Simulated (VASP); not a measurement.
# NaSrSeF (P4/nmm) in VASP: single point with r2SCAN

Aim: the single point of NaSrSeF with r2SCAN.

Program: VASP 6.6.1. These are calculated values, not measurements. Logs are shortened: lines on timing, memory, paths and dates and some standing lists are left out, and cuts for length are marked.

## 1. The cell of the first run

The structure is tetragonal, space group P4/nmm (No. 129). Conventional cell: a = 4.243 Å, b = 4.243 Å, c = 9.590 Å, α = 90.00°, β = 90.00°, γ = 90.00°. Within 3.4 Å of Sr (site symmetry 4mm) lie 4 F at 2.50 Å and 4 Se at 3.39 Å. Within 3.8 Å of Na (site symmetry -4m2) lie 4 Se at 2.85 Å and 4 Na at 3.00 Å. Within 3.8 Å of Se (site symmetry 4mm) lie 4 Na at 2.85 Å and 4 Sr at 3.39 Å and 4 F at 3.59 Å. F (site symmetry -4m2) has 4 Sr at 2.50 Å and 4 F at 3.00 Å within 3.3 Å.

## 2. Single point, r2SCAN

Contents of POSCAR:

```
NaSrSeF
1.0
    4.2426335380      0.0000000000      0.0000000000
    0.0000000000      9.5903294810      0.0000000000
    0.0000000000      0.0000000000      4.2426335380
Sr Na Se F
2 2 2 2
Direct
    0.5000000000      0.6378683692      0.0000000000
    0.0000000000      0.3621316308      0.5000000000
    0.5000000000      0.0000000000      0.5000000000
    0.0000000000      0.0000000000      0.0000000000
    0.0000000000      0.8020439908      0.5000000000
    0.5000000000      0.1979560092      0.0000000000
    0.0000000000      0.5000000000      0.0000000000
    0.5000000000      0.5000000000      0.5000000000
```

Contents of INCAR.step1:

```
PREC = Accurate
ENCUT = 520
ISMEAR = 0
SIGMA = 0.01
LREAL = F
LASPH = T
NELM = 60
NBANDS = 40
GGA = PE
ALGO = Normal
EDIFF = 1E-4
LWAVE = T
LCHARG = F
```

Contents of INCAR.step2:

```
PREC = Accurate
ENCUT = 520
EDIFF = 1E-6
ISMEAR = 0
SIGMA = 0.01
LREAL = F
LASPH = T
NELM = 60
ALGO = Normal
ISIF = 2
LWAVE = F
LCHARG = T
METAGGA = R2SCAN
LMIXTAU = T
LELF = T
LVHAR = T
NBANDS = 40
ISTART = 1
```

Contents of KPOINTS:

```
Automatic mesh
0
Gamma
  6 4 6
```

Potentials or basis: VASP PAW PBE potentials, release 64 (Sr_sv, Na_pv, Se, F).

Started as:

```sh
$ cat potpaw_PBE.64/Sr_sv/POTCAR potpaw_PBE.64/Na_pv/POTCAR potpaw_PBE.64/Se/POTCAR potpaw_PBE.64/F/POTCAR > POTCAR
$ cp INCAR.step1 INCAR
$ mpirun -np 1 vasp_std > vasp.out
$ cp INCAR.step2 INCAR
$ mpirun -np 1 vasp_std > vasp.out
```

OUTCAR:

```text
PREC = Accurate
   ENCUT = 520
   EDIFF = 1E-6
   ISMEAR = 0
   LREAL = F
   LASPH = T
   NELM = 60
   ISIF = 2
   METAGGA = R2SCAN
   ISTART = 1

 ion  position               nearest neighbor table
   1  0.500  0.638  0.000-   7 2.50   8 2.50   8 2.50   7 2.50   5 3.39   5 3.39   5 3.39   5 3.39
                             2 4.00   2 4.00   2 4.00   2 4.00
   2  0.000  0.362  0.500-   7 2.50   8 2.50   7 2.50   8 2.50   6 3.39   6 3.39   6 3.39   6 3.39
                             1 4.00   1 4.00   1 4.00   1 4.00
   3  0.500  0.000  0.500-
   4  0.000  0.000  0.000-
   5  0.000  0.802  0.500-   1 3.39   1 3.39   1 3.39   1 3.39
   6  0.500  0.198  0.000-   2 3.39   2 3.39   2 3.39   2 3.39
   7  0.000  0.500  0.000-   1 2.50   2 2.50   2 2.50   1 2.50
   8  0.500  0.500  0.500-   1 2.50   2 2.50   1 2.50   2 2.50

  LATTYP: Found a simple tetragonal cell.
 ALAT       =     4.2426335380
 C/A-ratio  =     2.2604661456

  Lattice vectors:

 A1 = (  -4.2426335380,   0.0000000000,   0.0000000000)
 A2 = (   0.0000000000,   0.0000000000,   4.2426335380)
 A3 = (   0.0000000000,   9.5903294810,   0.0000000000)

Analysis of symmetry for initial positions (statically):
=====================================================================
 Subroutine PRICEL returns:
 Original cell was already a primitive cell.

 Routine SETGRP: Setting up the symmetry group for a
 simple tetragonal supercell.

 Subroutine GETGRP returns: Found 16 space group operations
 (whereof  8 operations were pure point group operations)
 out of a pool of 16 trial point group operations.

The static configuration has the point symmetry D_2d.
 The point group associated with its full space group is D_4h.

Analysis of symmetry for dynamics (positions and initial velocities):
=====================================================================
 Subroutine PRICEL returns:
 Original cell was already a primitive cell.

 Routine SETGRP: Setting up the symmetry group for a
 simple tetragonal supercell.

 Subroutine GETGRP returns: Found 16 space group operations
 (whereof  8 operations were pure point group operations)
 out of a pool of 16 trial point group operations.

The dynamic configuration has the point symmetry D_2d.
 The point group associated with its full space group is D_4h.

 Subroutine INISYM returns: Found 16 space group operations
 (whereof  8 operations are pure point group operations),
 and found     1 'primitive' translations

----------------------------------------------------------------------------------------

                                     Primitive cell

  volume of cell :     172.6253

  direct lattice vectors                    reciprocal lattice vectors
     4.242633538  0.000000000  0.000000000     0.235702658  0.000000000  0.000000000
     0.000000000  9.590329481  0.000000000     0.000000000  0.104271704  0.000000000
     0.000000000  0.000000000  4.242633538     0.000000000  0.000000000  0.235702658

  length of vectors
     4.242633538  9.590329481  4.242633538     0.235702658  0.104271704  0.235702658

  position of ions in fractional coordinates (direct lattice)
     0.500000000  0.637868369  0.000000000
     0.000000000  0.362131631  0.500000000
     0.500000000  0.000000000  0.500000000
     0.000000000  0.000000000  0.000000000
     0.000000000  0.802043991  0.500000000
     0.500000000  0.197956009  0.000000000
     0.000000000  0.500000000  0.000000000
     0.500000000  0.500000000  0.500000000

  ion indices of the primitive-cell ions
   primitive index   ion index
                 1           1
                 2           2
                 3           3
                 4           4
                 5           5
                 6           6
                 7           7
                 8           8

----------------------------------------------------------------------------------------

 KPOINTS: Automatic mesh

Automatic generation of k-mesh.
 Grid dimensions read from file:
 generate k-points for:    6    4    6

 Generating k-lattice:

  Cartesian coordinates                     Fractional coordinates (reciprocal lattice)
     0.039283776  0.000000000  0.000000000     0.166666667  0.000000000  0.000000000
     0.000000000  0.026067926  0.000000000     0.000000000  0.250000000  0.000000000
     0.000000000  0.000000000  0.039283776     0.000000000  0.000000000  0.166666667

  Length of vectors
     0.039283776  0.026067926  0.039283776

  Shift w.r.t. Gamma in fractional coordinates (k-lattice)
     0.000000000  0.000000000  0.000000000

 Subroutine IBZKPT returns following result:
 ===========================================

 Found     30 irreducible k-points:

 Following reciprocal coordinates:
            Coordinates               Weight
  0.000000  0.000000  0.000000      1.000000
  0.166667  0.000000  0.000000      4.000000
  0.333333  0.000000  0.000000      4.000000
  0.500000  0.000000  0.000000      2.000000
  0.000000  0.250000  0.000000      2.000000
  0.166667  0.250000  0.000000      8.000000
[... 16 lines left out ...]
  0.500000  0.000000  0.333333      4.000000
  0.333333  0.250000  0.333333      8.000000
 [... further k-points ...]
   k-points           NKPTS =     30   k-points in BZ     NKDIM =     30   number of bands    NBANDS=     40
   number of dos      NEDOS =    301   number of ions     NIONS =      8
   total plane-waves  NPLWV =  73728
   dimension x,y,z NGX =    32 NGY =   72 NGZ =   32
   dimension x,y,z NGXF=    64 NGYF=  144 NGZF=   64
   ions per type =               2   2   2   2
   NGX,Y,Z   is equivalent  to a cutoff of  12.54, 12.48, 12.54 a.u.
   NGXF,Y,Z  is equivalent  to a cutoff of  25.08, 24.96, 25.08 a.u.
 SYSTEM =  unknown system
   PREC   = accura    normal or accurate (medium, high low for compatibility)
   ISTART =      1    job   : 0-new  1-cont  2-samecut
   ICHARG =      0    charge: 1-file 2-atom 10-const
   ISPIN  =      1    spin polarized calculation?
   LNONCOLLINEAR =      F non collinear calculations
   LSORBIT =      F    spin-orbit coupling
   LASPH  =      T    aspherical Exc in radial PAW
   ENCUT  =  520.0 eV  38.22 Ry    6.18 a.u.   7.89 17.83  7.89*2*pi/ulx,y,z
   NELM   =     60;   NELMIN=  2; NELMDL=  0     # of ELM steps
   EDIFF  = 0.1E-05   stopping-criterion for ELM
   LREAL  =      F    real-space projection
[... 7 lines left out ...]
   TEBEG  =    0.0;   TEEND  =   0.0 temperature during run
   PSTRESS=    0.0 pullay stress
   NELECT =      60.0000    total number of electrons
   NUPDOWN=      -1.0000    fix difference up-down
   EMIN   =  10.00;   EMAX   =-10.00  energy-range for DOS
   EFERMI =   0.00;   METHOD = LEGACY
   ISMEAR =     0;   SIGMA  =   0.01  broadening in eV -4-tet -1-fermi 0-gaus
   EFERMI_NEDOS =   21; number of points for ismear=-14 and -15
   IALGO  =     38    algorithm
   IMIX   =      4    mixing-type and parameters
     AMIX     =   0.40;   BMIX     =  1.00
     AMIX_MAG =   1.60;   BMIX_MAG =  1.00
  volume/ion in A,a.u.               =      21.58       145.62
  Fermi-wavevector in a.u.,A,eV,Ry     =   1.151040  2.175150 18.026263  1.324893
  Thomas-Fermi vector in A             =   2.287700
   LORBIT       =      0    0 simple, 1 ext, 2 COOP (PROOUT), +10 PAW based schemes
   METAGGA = R2SCAN    functional components
   LHFCALC =     F    Hartree Fock is set to
   AEXX    =    0.0000 exact exchange contribution
   IVDW    =     0    specifies the selected vdW correction
   LEPSILON=     F    determine dielectric tensor
   LRPA    =     F    only Hartree local field effects (RPA)
 non-spin polarized calculation
 Gauss-broadening in eV      SIGMA  =   0.01
  energy-cutoff  :      520.00
  volume of cell :      172.63
 maximum number of plane-waves:      4684
 NGX is ok and might be reduce to    32
   NGX = 15   NGY = 35   NGZ = 15

 number of electron      59.9999951 magnetization

 Free energy of the ion-electron system (eV)
  ---------------------------------------------------
  ext. energy  EPLUGINS =         0.00000000
  ---------------------------------------------------
  free energy    TOTEN  =       -92.95356520 eV

  energy without entropy =      -92.95356520  energy(sigma->0) =      -92.95356520

 E-fermi :   1.3164     XC(G=0):  -9.3500

 val. band max:        1.2038852616   @ k =   0.3333   0.0000   0.0000
 cond. band min:       4.4391002292   @ k =   0.0000   0.0000   0.0000
 fundamental gap:      3.2352149675
 Fermi energy:         1.3164115886

 k-point     1 :       0.0000    0.0000    0.0000
  band No.  band energies     occupation
      1     -33.9053      2.00000
      2     -33.8583      2.00000
      3     -23.0936      2.00000
      4     -22.8311      2.00000
      5     -22.5238      2.00000
      6     -22.5238      2.00000
[... 32 lines left out ...]
     39       8.7999      0.00000
     40       9.3153      0.00000

 k-point     2 :       0.1667    0.0000    0.0000
  band No.  band energies     occupation
      1     -33.8994      2.00000
      2     -33.8587      2.00000
      3     -23.0901      2.00000
      4     -22.8636      2.00000
      5     -22.5173      2.00000
      6     -22.5152      2.00000
[... 32 lines left out ...]
     39       8.3293      0.00000
     40       8.9538      0.00000

 k-point     3 :       0.3333    0.0000    0.0000
  band No.  band energies     occupation
      1     -33.8852      2.00000
      2     -33.8617      2.00000
      3     -23.0706      2.00000
      4     -22.9414      2.00000
      5     -22.4981      2.00000
      6     -22.4919      2.00000
[... 32 lines left out ...]
     39       8.4717      0.00000
     40       8.9279      0.00000

 k-point     4 :       0.5000    0.0000    0.0000
  band No.  band energies     occupation
      1     -33.8707      2.00000
      2     -33.8707      2.00000
      3     -23.0205      2.00000
      4     -23.0205      2.00000
      5     -22.4683      2.00000
      6     -22.4683      2.00000
[... 32 lines left out ...]
     39       8.4316      0.00000
     40       8.4316      0.00000
[... 772 lines left out ...]
     39       8.8365      0.00000
     40       8.9668      0.00000

 k-point    23 :       0.5000    0.0000    0.3333
  band No.  band energies     occupation
      1     -33.8625      2.00000
      2     -33.8625      2.00000
      3     -23.0596      2.00000
      4     -23.0596      2.00000
      5     -22.5395      2.00000
      6     -22.5395      2.00000
[... 32 lines left out ...]
     39       9.0982      0.00000
     40       9.0993      0.00000

 k-point    24 :       0.3333    0.2500    0.3333
  band No.  band energies     occupation
      1     -33.8711      2.00000
      2     -33.8594      2.00000
      3     -23.0781      2.00000
      4     -23.0144      2.00000
      5     -22.5447      2.00000
      6     -22.5132      2.00000
[... 32 lines left out ...]
     39       8.7117      0.00000
     40       8.8753      0.00000

 [... further k-points ...]

------------------------ aborting loop because EDIFF is reached ----------------------------------------

  FORCE on cell =-STRESS in cart. coord.  units (eV):
  Direction    XX          YY          ZZ          XY          YZ          ZX
  --------------------------------------------------------------------------------------
  -------------------------------------------------------------------------------------
  Total        0.0910507     -0.0023621      0.0910507      0.0000000      0.0000000      0.0000000
  in kB        0.8450630     -0.0219230      0.8450630      0.0000000      0.0000000      0.0000000
  external PRESSURE =       0.5560677 kB  Pullay stress =       0.0000000 kB

 VOLUME and BASIS-vectors are now :
 -----------------------------------------------------------------------------
  energy-cutoff  :      520.00
  volume of cell :      172.63
      direct lattice vectors                 reciprocal lattice vectors
     4.242633538  0.000000000  0.000000000     0.235702658  0.000000000  0.000000000
     0.000000000  9.590329481  0.000000000     0.000000000  0.104271704  0.000000000
     0.000000000  0.000000000  4.242633538     0.000000000  0.000000000  0.235702658

 POSITION                                       TOTAL-FORCE (eV/Angst)
 -----------------------------------------------------------------------------------
      2.12132      6.11737      0.00000        -0.000000      0.042277      0.000000
      0.00000      3.47296      2.12132        -0.000000     -0.042277      0.000000
      2.12132      0.00000      2.12132         0.000000      0.000000      0.000000
      0.00000      0.00000      0.00000        -0.000000      0.000000      0.000000
      0.00000      7.69187      2.12132        -0.000000      0.025111     -0.000000
      2.12132      1.89846      0.00000        -0.000000     -0.025111     -0.000000
      0.00000      4.79516      0.00000        -0.000000      0.000000      0.000000
      2.12132      4.79516      2.12132         0.000000      0.000000      0.000000
 -----------------------------------------------------------------------------------
    total drift:                                0.000000      0.000000     -0.000000

  FREE ENERGIE OF THE ION-ELECTRON SYSTEM (eV)
  ---------------------------------------------------
  free  energy   TOTEN  =       -92.9535651965 eV

  energy  without entropy=      -92.9535651965  energy(sigma->0) =      -92.95356520
```

It took 6.8 min on 1 thread of Intel Xeon Platinum 8559C (Emerald Rapids), shared host; peak memory 0.41 GiB.

What came out:

- Free energy: -92.9536 eV
- Pressure: 0.1 GPa
- Largest force: 0.042 eV/Å
- Band gap on the k mesh: 3.24 eV (least direct gap 3.27 eV)

Forces on the atoms (eV/Å):
```
Sr   0.000  0.042  0.000
Sr   0.000 -0.042  0.000
Na   0.000  0.000  0.000
Na   0.000  0.000  0.000
Se   0.000  0.025  0.000
Se   0.000 -0.025  0.000
F    0.000  0.000  0.000
F    0.000  0.000  0.000
```

Stress tensor (GPa, compression positive):
```
0.08 0.00 0.00
0.00 0.00 0.00
0.00 0.00 0.08
```

Levels at points of the mesh, in eV from the valence-band top:
```
           k point  band 27  band 28  band 29  band 30  band 31  band 32  band 33  band 34
(0.00, 0.00, 0.00)    -0.20    -0.20    -0.04    -0.04     3.24     3.70     4.99     5.93
(0.50, 0.00, 0.00)    -0.77    -0.77    -0.02    -0.02     4.66     4.66     5.51     5.51
(0.00, 0.50, 0.00)    -0.18    -0.18    -0.06    -0.06     3.83     3.85     5.11     5.62
(0.50, 0.50, 0.00)    -0.70    -0.70    -0.02    -0.02     4.77     4.77     5.57     5.57
(0.50, 0.00, 0.50)    -1.31    -1.31    -0.77    -0.77     3.75     3.75     6.46     6.46
(0.50, 0.50, 0.50)    -1.32    -1.32    -0.77    -0.77     3.90     3.90     6.35     6.35
```

Caveat: the PAW data sets were made with another functional, which shifts forces and pressure a little. A k mesh can miss the band edges.
